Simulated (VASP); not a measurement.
```yaml
crystal:
  lattice:
    - [4.26438, 0.00000, 0.00000]
    - [0.00000, 4.26438, 0.00000]
    - [0.00000, 0.00000, 4.26438]
  atoms:
    - { symbol: Ba, position: [0.00000, 0.00000, 0.00000] }
    - { symbol: Te, position: [0.50000, 0.50000, 0.50000] }
```

All values below come from PBE GGA, VASP's PBE PAW potentials (set 64) (plane waves; VASP 6.6.1). Settings: 400 eV cut-off, 7×7×7 Γ-centred mesh, tetrahedra with Blöchl corrections, potentials Ba_sv Te.

What does the run give for the energy per atom (σ→0)?

```json
{
  "energy per atom (σ→0)": "-4.146 eV/atom"
}
```

The absolute energy has meaning only against runs of the same code, potentials and settings.

The structure was generated: BaTe was put into the CsCl type type (Pm-3m), which need not be its known phase. It was relaxed first, which changed the volume by -20 %.
